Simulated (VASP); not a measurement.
# Mo8Cl in VASP: further runs

Mo8Cl is run at these levels: PBE+D3(BJ); tasks: single point.

Program: VASP 6.6.1. These are calculated values, not measurements. Logs are shortened: lines on timing, memory, paths and dates and some standing lists are left out, and cuts for length are marked.

### Step 1. The cell of the first run

The cell holds a slab with vacuum, 18 atoms: a = 6.300 Å, b = 5.456 Å, c = 19.682 Å, α = 90.00°, β = 90.00°, γ = 54.74°.

### Step 2. Single point, PBE+D3(BJ)

File INCAR:

```
ALGO = Normal
EDIFF = 1E-6
ENCUT = 400
GGA = PE
GGA_COMPAT = False
ISIF = 2
ISMEAR = -1
IVDW = 12
LASPH = True
LCHARG = False
LREAL = False
LWAVE = False
NBANDS = 134
NELM = 120
NELMDL = -8
PREC = Accurate
SIGMA = 0.05
```

File KPOINTS:

```
k-points
0
Gamma
  3 3 1
```

File POSCAR:

```
Mo8Cl
1.0
    6.3000000000      0.0000000000      0.0000000000
    3.1500000000      4.4547730000      0.0000000000
    0.0000000000      0.0000000000     19.6821590000
Mo Cl
16 2
Direct
   -0.2500015152      0.5000030305      0.0508074343
    0.2499984848      0.5000030305      0.0508074343
   -0.2500030305      1.0000060609      0.0508074343
    0.2499969695      1.0000060609      0.0508074343
   -0.0085473431     -0.0202703931      0.1604803619
    0.4859866755     -0.0245130335      0.1562887486
   -0.0111065661      0.4886893227      0.1584531453
    0.5259756213      0.4660170114      0.1581635429
   -0.2685405936      0.5014621396      0.2702803082
    0.2429726621      0.4877689615      0.2711338731
   -0.2717077112      0.9943043114      0.2671556510
    0.2289475853      1.0063587976      0.2680346196
    0.0009682869     -0.0075873675      0.3778498080
    0.4982049517     -0.0458384748      0.3921825853
   -0.0134569808      0.4857711044      0.3865429600
    0.4766103534      0.4985888170      0.3756447654
    0.2472060791     -0.1215550153      0.4842659792
   -0.1217893158      0.7423722825      0.5004735507
```

Potentials or basis: VASP PAW PBE potentials, release 64 (Mo_sv, Cl).

On the command line:

```sh
$ cat potpaw_PBE.64/Mo_sv/POTCAR potpaw_PBE.64/Cl/POTCAR > POTCAR
$ mpirun -np 1 vasp_std > vasp.out
```

OUTCAR:

```text
EDIFF = 1E-6
   ENCUT = 400
   GGA = PE
   ISIF = 2
   ISMEAR = -1
   IVDW = 12
   LASPH = True
   LREAL = False
   NELM = 120
   NELMDL = -8
   PREC = Accurate
 IVDW          = 12

 ion  position               nearest neighbor table
   1  0.750  0.500  0.051-   7 2.58   8 2.61   4 2.73   3 2.73   3 2.73   4 2.73   6 2.97   2 3.15
                             2 3.15   5 3.17
   2  0.250  0.500  0.051-   8 2.67   7 2.70   3 2.73   4 2.73   4 2.73   3 2.73   5 3.04   6 3.13
                             1 3.15   1 3.15
   3  0.750  0.000  0.051-   5 2.61   6 2.71   2 2.73   1 2.73   1 2.73   2 2.73   8 2.96   7 3.11
                             4 3.15   4 3.15
   4  0.250  0.000  0.051-   6 2.51   1 2.73   2 2.73   2 2.73   1 2.73   5 2.74   7 3.04   3 3.15
                             3 3.15   8 3.18
   5  0.991  0.980  0.160-   8 2.58   3 2.61  12 2.64  11 2.65   7 2.69   4 2.74   7 2.77   8 2.88
                             2 3.04  10 3.09   6 3.10   1 3.17   9 3.17   6 3.20
   6  0.486  0.975  0.156-   4 2.51   8 2.64  12 2.68  11 2.70   3 2.71   7 2.72   7 2.74   8 2.83
                             1 2.97   9 3.08   5 3.10   2 3.13   5 3.20  10 3.21
   7  0.989  0.489  0.158-   1 2.58   5 2.69   2 2.70   9 2.71   6 2.72  10 2.73   6 2.74   5 2.77
                             8 2.99   4 3.04  12 3.04  11 3.11   3 3.11   8 3.31
   8  0.526  0.466  0.158-   5 2.58   1 2.61   9 2.62   6 2.64   2 2.67  10 2.81   6 2.83   5 2.88
                             3 2.96   7 2.99  11 3.01   4 3.18  12 3.24   7 3.31
   9  0.731  0.501  0.270-   8 2.62  16 2.63  11 2.68  12 2.71   7 2.71  12 2.75  15 2.77  11 2.78
                             6 3.08  13 3.10  10 3.12  14 3.13   5 3.17  10 3.18
  10  0.243  0.488  0.271-  16 2.55  11 2.66  12 2.68   7 2.73  12 2.78  15 2.79  11 2.79   8 2.81
                            13 3.08   5 3.09   9 3.12   9 3.18   6 3.21  14 3.37
  11  0.728  0.994  0.267-   5 2.65  10 2.66   9 2.68   6 2.70  13 2.77   9 2.78  10 2.79  14 2.93
                             8 3.01  16 3.10   7 3.11  12 3.11  12 3.19  15 3.26
  12  0.229  0.006  0.268-  13 2.62   5 2.64   6 2.68  10 2.68   9 2.71   9 2.75  10 2.78  14 2.89
                             7 3.04  16 3.10  11 3.11  15 3.16  11 3.19   8 3.24
  13  0.001  0.992  0.378-  17 2.46  12 2.62  16 2.63  15 2.65  11 2.77  15 2.82  16 2.83  14 3.03
                            10 3.08   9 3.10  14 3.30
  14  0.498  0.954  0.392-  16 2.59  17 2.59  15 2.63  15 2.83  12 2.89  18 2.90  16 2.91  11 2.93
                            13 3.03   9 3.13  13 3.30  10 3.37
  15  0.987  0.486  0.387-  18 2.52  14 2.63  13 2.65   9 2.77  10 2.79  13 2.82  14 2.83  16 3.14
                            12 3.16  16 3.18  11 3.26
  16  0.477  0.499  0.376-  10 2.55  14 2.59   9 2.63  13 2.63  17 2.74  13 2.83  14 2.91  12 3.10
                            11 3.10  15 3.14  15 3.18
  17  0.247  0.878  0.484-  13 2.46  14 2.59  16 2.74
  18  0.878  0.742  0.500-  15 2.52  14 2.90

  LATTYP: Found a base centered orthorhombic cell.
 ALAT       =     6.3000000000
 B/A-ratio  =     1.4142136508
 C/A-ratio  =     3.1241522222

  Lattice vectors:

 A1 = (   3.1500000000,  -4.4547730000,   0.0000000000)
 A2 = (   3.1500000000,   4.4547730000,   0.0000000000)
 A3 = (   0.0000000000,   0.0000000000,  19.6821590000)

Analysis of symmetry for initial positions (statically):
=====================================================================
 Subroutine PRICEL returns:
 Original cell was already a primitive cell.

 Routine SETGRP: Setting up the symmetry group for a
 base centered orthorhombic supercell.

 Subroutine GETGRP returns: Found  1 space group operations
 (whereof  1 operations were pure point group operations)
 out of a pool of  8 trial point group operations.

The static configuration has the point symmetry C_1 .

Analysis of symmetry for dynamics (positions and initial velocities):
=====================================================================
 Subroutine PRICEL returns:
 Original cell was already a primitive cell.

 Routine SETGRP: Setting up the symmetry group for a
 base centered orthorhombic supercell.

 Subroutine GETGRP returns: Found  1 space group operations
 (whereof  1 operations were pure point group operations)
 out of a pool of  8 trial point group operations.

The dynamic configuration has the point symmetry C_1 .

 Subroutine INISYM returns: Found  1 space group operations
 (whereof  1 operations are pure point group operations),
 and found     1 'primitive' translations

----------------------------------------------------------------------------------------

                                     Primitive cell

  volume of cell :     552.3812

  direct lattice vectors                    reciprocal lattice vectors
     6.300000000  0.000000000  0.000000000     0.158730159 -0.112239165  0.000000000
     3.150000000  4.454773000  0.000000000     0.000000000  0.224478329  0.000000000
     0.000000000  0.000000000 19.682159000     0.000000000  0.000000000  0.050807434

  length of vectors
     6.300000000  5.455960271 19.682159000     0.194403944  0.224478329  0.050807434

  position of ions in fractional coordinates (direct lattice)
     0.749998485  0.500003030  0.050807434
     0.249998485  0.500003030  0.050807434
     0.749996970  0.000006061  0.050807434
     0.249996970  0.000006061  0.050807434
     0.991452657  0.979729607  0.160480362
     0.485986676  0.975486966  0.156288749
[... 10 lines left out ...]
     0.247206079  0.878444985  0.484265979
     0.878210684  0.742372282  0.500473551

  ion indices of the primitive-cell ions
   primitive index   ion index
                 1           1
                 2           2
                 3           3
                 4           4
                 5           5
                 6           6
[... 10 lines left out ...]
                17          17
                18          18

----------------------------------------------------------------------------------------

 KPOINTS: k-points

Automatic generation of k-mesh.
 Grid dimensions read from file:
 generate k-points for:    3    3    1

 Generating k-lattice:

  Cartesian coordinates                     Fractional coordinates (reciprocal lattice)
     0.052910053 -0.037413055  0.000000000     0.333333333  0.000000000  0.000000000
     0.000000000  0.074826110  0.000000000     0.000000000  0.333333333  0.000000000
     0.000000000  0.000000000  0.050807434     0.000000000  0.000000000  1.000000000

  Length of vectors
     0.064801315  0.074826110  0.050807434

  Shift w.r.t. Gamma in fractional coordinates (k-lattice)
     0.000000000  0.000000000  0.000000000

 Subroutine IBZKPT returns following result:
 ===========================================

 Found      5 irreducible k-points:

 Following reciprocal coordinates:
            Coordinates               Weight
  0.000000  0.000000  0.000000      1.000000
  0.333333 -0.000000  0.000000      2.000000
  0.333333  0.333333  0.000000      2.000000
  0.000000  0.333333  0.000000      2.000000
 -0.333333  0.333333  0.000000      2.000000
   k-points           NKPTS =      5   k-points in BZ     NKDIM =      5   number of bands    NBANDS=    134
   number of dos      NEDOS =    301   number of ions     NIONS =     18
   total plane-waves  NPLWV = 193536
   dimension x,y,z NGX =    42 NGY =   36 NGZ =  128
   dimension x,y,z NGXF=    84 NGYF=   72 NGZF=  256
   ions per type =              16   2
   NGX,Y,Z   is equivalent  to a cutoff of  11.08, 10.97, 10.81 a.u.
   NGXF,Y,Z  is equivalent  to a cutoff of  22.17, 21.94, 21.62 a.u.
 SYSTEM =  unknown system
   PREC   = accura    normal or accurate (medium, high low for compatibility)
   ISTART =      0    job   : 0-new  1-cont  2-samecut
   ICHARG =      2    charge: 1-file 2-atom 10-const
   ISPIN  =      1    spin polarized calculation?
   LNONCOLLINEAR =      F non collinear calculations
   LSORBIT =      F    spin-orbit coupling
   LASPH  =      T    aspherical Exc in radial PAW
   ENCUT  =  400.0 eV  29.40 Ry    5.42 a.u.  10.27  8.90 32.10*2*pi/ulx,y,z
   NELM   =    120;   NELMIN=  2; NELMDL= -8     # of ELM steps
   EDIFF  = 0.1E-05   stopping-criterion for ELM
   LREAL  =      F    real-space projection
   EDIFFG = 0.1E-04   stopping-criterion for IOM
   NSW    =      0    number of steps for IOM
   IBRION =     -1    ionic relax: 0-MD 1-quasi-New 2-CG
   NFREE  =      0    steps in history (QN), initial steepest desc. (CG)
   ISIF   =      2    stress and relaxation
   ISYM   =      2    0-nonsym 1-usesym 2-fastsym
   POTIM  = 0.5000    time-step for ionic-motion
   TEBEG  =    0.0;   TEEND  =   0.0 temperature during run
   PSTRESS=    0.0 pullay stress
   NELECT =     238.0000    total number of electrons
   NUPDOWN=      -1.0000    fix difference up-down
   EMIN   =  10.00;   EMAX   =-10.00  energy-range for DOS
   EFERMI =   0.00;   METHOD = LEGACY
   ISMEAR =    -1;   SIGMA  =   0.05  broadening in eV -4-tet -1-fermi 0-gaus
   EFERMI_NEDOS =   21; number of points for ismear=-14 and -15
   IALGO  =     38    algorithm
   IMIX   =      4    mixing-type and parameters
     AMIX     =   0.40;   BMIX     =  1.00
     AMIX_MAG =   1.60;   BMIX_MAG =  1.00
  volume/ion in A,a.u.               =      30.69       207.09
  Fermi-wavevector in a.u.,A,eV,Ry     =   1.236481  2.336611 20.801755  1.528886
  Thomas-Fermi vector in A             =   2.371088
   LORBIT       =      0    0 simple, 1 ext, 2 COOP (PROOUT), +10 PAW based schemes
   GGA     = PE    functional components
   LHFCALC =     F    Hartree Fock is set to
   AEXX    =    0.0000 exact exchange contribution
   IVDW    =    12    specifies the selected vdW correction
   LEPSILON=     F    determine dielectric tensor
   LRPA    =     F    only Hartree local field effects (RPA)
 non-spin polarized calculation
  energy-cutoff  :      400.00
  volume of cell :      552.38
 maximum number of plane-waves:     10062
 NGX is ok and might be reduce to    42
   NGX = 21   NGY = 17   NGZ = 65

 number of electron     238.0000003 magnetization

 Free energy of the ion-electron system (eV)
  ---------------------------------------------------
  ext. energy  EPLUGINS =         0.00000000
  ---------------------------------------------------
  free energy    TOTEN  =      -172.43192805 eV

  energy without entropy =     -172.32442174  energy(sigma->0) =     -172.37817489

 E-fermi :   3.8040     XC(G=0):  -7.6507

 val. band max:        3.8004873505   @ k =   0.3333   0.3333   0.0000
 cond. band min:       3.8266188380   @ k =   0.0000   0.3333   0.0000
 fundamental gap:      0.0261314876
 Fermi energy:         3.8039565784

 k-point     1 :       0.0000    0.0000    0.0000
  band No.  band energies     occupation
      1     -57.4817      2.00000
      2     -57.4162      2.00000
      3     -57.3286      2.00000
      4     -57.2602      2.00000
      5     -57.2284      2.00000
      6     -57.2028      2.00000
[... 123 lines left out ...]
    130       5.3631      0.00000
    131       5.4623      0.00000

 k-point     2 :       0.3333   -0.0000    0.0000
  band No.  band energies     occupation
      1     -57.4505      2.00000
      2     -57.3840      2.00000
      3     -57.3361      2.00000
      4     -57.2712      2.00000
      5     -57.2490      2.00000
      6     -57.2254      2.00000
[... 123 lines left out ...]
    130       5.0161      0.00000
    131       5.0521      0.00000

 k-point     3 :       0.3333    0.3333    0.0000
  band No.  band energies     occupation
      1     -57.4572      2.00000
      2     -57.3837      2.00000
      3     -57.3163      2.00000
      4     -57.2744      2.00000
      5     -57.2461      2.00000
      6     -57.2381      2.00000
[... 123 lines left out ...]
    130       5.0548      0.00000
    131       5.1276      0.00000

 k-point     4 :       0.0000    0.3333    0.0000
  band No.  band energies     occupation
      1     -57.4425      2.00000
      2     -57.3692      2.00000
      3     -57.3082      2.00000
      4     -57.2645      2.00000
      5     -57.2395      2.00000
      6     -57.2248      2.00000
[... 123 lines left out ...]
    130       4.5882      0.00000
    131       4.6570      0.00000

 k-point     5 :      -0.3333    0.3333    0.0000
  band No.  band energies     occupation
      1     -57.4341      2.00000
      2     -57.3408      2.00000
      3     -57.3145      2.00000
      4     -57.2878      2.00000
      5     -57.2674      2.00000
      6     -57.2343      2.00000
[... 123 lines left out ...]
    130       4.7194      0.00000
    131       4.9140      0.00000
 [bands above 131 left out]

------------------------ aborting loop because EDIFF is reached ----------------------------------------

 Edisp (eV)   -9.24341

 E8    (eV) :    -4.4348

  FORCE on cell =-STRESS in cart. coord.  units (eV):
  Direction    XX          YY          ZZ          XY          YZ          ZX
  --------------------------------------------------------------------------------------
  -------------------------------------------------------------------------------------
  Total      -9.72309   -18.65608    -1.48453     1.14221     1.43389     2.02495
  in kB     -28.20176   -54.11182    -4.30586     3.31297     4.15900     5.87336
  external pressure =      -28.87 kB  Pullay stress =        0.00 kB

 VOLUME and BASIS-vectors are now :
 -----------------------------------------------------------------------------
  energy-cutoff  :      400.00
  volume of cell :      552.38
      direct lattice vectors                 reciprocal lattice vectors
     6.300000000  0.000000000  0.000000000     0.158730159 -0.112239165  0.000000000
     3.150000000  4.454773000  0.000000000     0.000000000  0.224478329  0.000000000
     0.000000000  0.000000000 19.682159000     0.000000000  0.000000000  0.050807434

 POSITION                                       TOTAL-FORCE (eV/Angst)
 -----------------------------------------------------------------------------------
      6.30000      2.22740      1.00000         0.002039     -0.436597     -0.513067
      3.15000      2.22740      1.00000        -0.192994     -0.275318      0.029221
      4.72500      0.00003      1.00000        -0.244292     -0.442512     -0.532439
      1.57500      0.00003      1.00000        -0.249298     -0.426367     -0.551548
      9.33230      4.36447      3.15860         0.775618      0.048697     -0.546161
      6.13450      4.34557      3.07610         1.234742      1.244537      0.535965
[... 10 lines left out ...]
      4.32450      3.91327      9.53140         1.401973     -0.106131     -0.428257
      7.87120      3.30710      9.85040        -1.382082     -0.205029     -1.067138
 -----------------------------------------------------------------------------------
    total drift:                                0.001032      0.000117     -0.000672

  FREE ENERGIE OF THE ION-ELECTRON SYSTEM (eV)
  ---------------------------------------------------
  free  energy   TOTEN  =      -181.6753382025 eV

  energy  without entropy=     -181.5678318882  energy(sigma->0) =     -181.62158505
```

Wall time 15 min (1 thread of Intel Xeon Platinum 8375C at 2.90GHz (Ice Lake), shared host); peak memory 0.54 GiB.

What came out:

| Item | Value |
| --- | --- |
| Free energy | -181.6753 eV |
| Largest force | 2.819 eV/Å |
| Band gap on the k mesh | zero (bands 119 and 120 overlap by 1.18 eV) |
| Dispersion energy per atom | -0.514 eV |

Forces in eV/Å, atoms in the order of the input:
```
Mo   0.002 -0.437 -0.513
Mo  -0.193 -0.275  0.029
Mo  -0.244 -0.443 -0.532
Mo  -0.249 -0.426 -0.552
Mo   0.776  0.049 -0.546
Mo   1.235  1.245  0.536
Mo   0.800  0.067 -0.280
Mo  -2.436  1.402 -0.220
Mo   0.260 -0.465  1.050
Mo  -0.667 -0.194  0.379
Mo   0.585 -0.393  1.335
Mo   0.045 -0.694  1.021
Mo  -0.834  0.942 -0.268
Mo   0.464  0.579 -0.263
Mo   0.274  0.144 -0.650
Mo   0.163 -0.791  0.971
Cl   1.402 -0.106 -0.428
Cl  -1.382 -0.205 -1.067
```

Levels at points of the mesh, in eV from the Fermi level:
```
           k point  band 117  band 118  band 119  band 120  band 121  band 122
(0.00, 0.00, 0.00)      0.66      0.83      0.94      1.01      1.07      1.17
```

Caveat: the k points lie up to 0.41 Å⁻¹ apart, too coarse for converged energies and pressures of a metal; the atoms stand as in a frame of molecular dynamics.

[end of part 1 of 2]
